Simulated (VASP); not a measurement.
Crystal: Ta3Si3N.

```
Ta Si N
1.0
     4.41280    0.00000    0.00000
     0.00000    4.41280    0.00000
     0.00000    0.00000    4.41280
Ta Si N
3 3 1
Cartesian
  0.0000 2.2064 0.0000
  0.0000 0.0000 2.2064
  2.2064 0.0000 0.0000
  2.2064 0.0000 2.2064
  2.2064 2.2064 0.0000
  0.0000 2.2064 2.2064
  2.2064 2.2064 2.2064
```

The cell was built by a generator and needn't be a form met in nature.

* Program: VASP 6.6.1
* Task: relaxation of cell and atoms
* Functional: PBE
* Potentials or basis: VASP PAW PBE potentials, release 64 (Ta_pv, Si, N)
* Cutoff: 520 eV
* k mesh: 3 × 3 × 3
* Occupations: gaussian, width 0.15 eV
* Spin: no spin polarisation

At the start: pressure 96.9 GPa; volume 12.28 Å³/atom.

Task: How do energy, volume and symmetry change on relaxing?

Result: Over 5 steps the energy falls by 1177.2 meV/atom and the volume is 17.44 Å³/atom (+42.0 %); space group Pm-3m (No. 221, to 0.05 Å).

The path:
```
step  energy change (eV)  largest force (eV/Å)  pressure (GPa)  volume (Å³)
   1              0.0000                0.0000           96.89        85.93
   2              3.8747                0.0000          -25.53       215.27
   3             -8.1231                0.0000           -6.22       127.87
   4             -8.2294                0.0000           -1.94       123.76
   5             -8.2406                0.0000           -0.17       122.06
```

Final structure:
```
Ta Si N
1.0
     4.96049    0.00000    0.00000
     0.00000    4.96049    0.00000
     0.00000    0.00000    4.96049
Ta Si N
3 3 1
Direct
  0.00000 0.50000 0.00000
  0.00000 0.00000 0.50000
  0.50000 0.00000 0.00000
  0.50000 0.00000 0.50000
  0.50000 0.50000 0.00000
  0.00000 0.50000 0.50000
  0.50000 0.50000 0.50000
```

Caveat: the k mesh is coarse (spacing up to 0.47 Å⁻¹), so the values aren't converged; the volume moved by over 15 % at a fixed basis, so the end points are rough; the relaxation stopped at a loose force limit of 0.08 eV/Å, so its end isn't a converged minimum.

The PBE cell relaxation behind this (7 atoms in its input) took 42 s of wall time on 2 MPI ranks of Intel Xeon Platinum 8259CL (Skylake/Cascade Lake). The command was `mpirun -np 2 vasp_std > vasp.out`. The host was shared, so the time is rough.
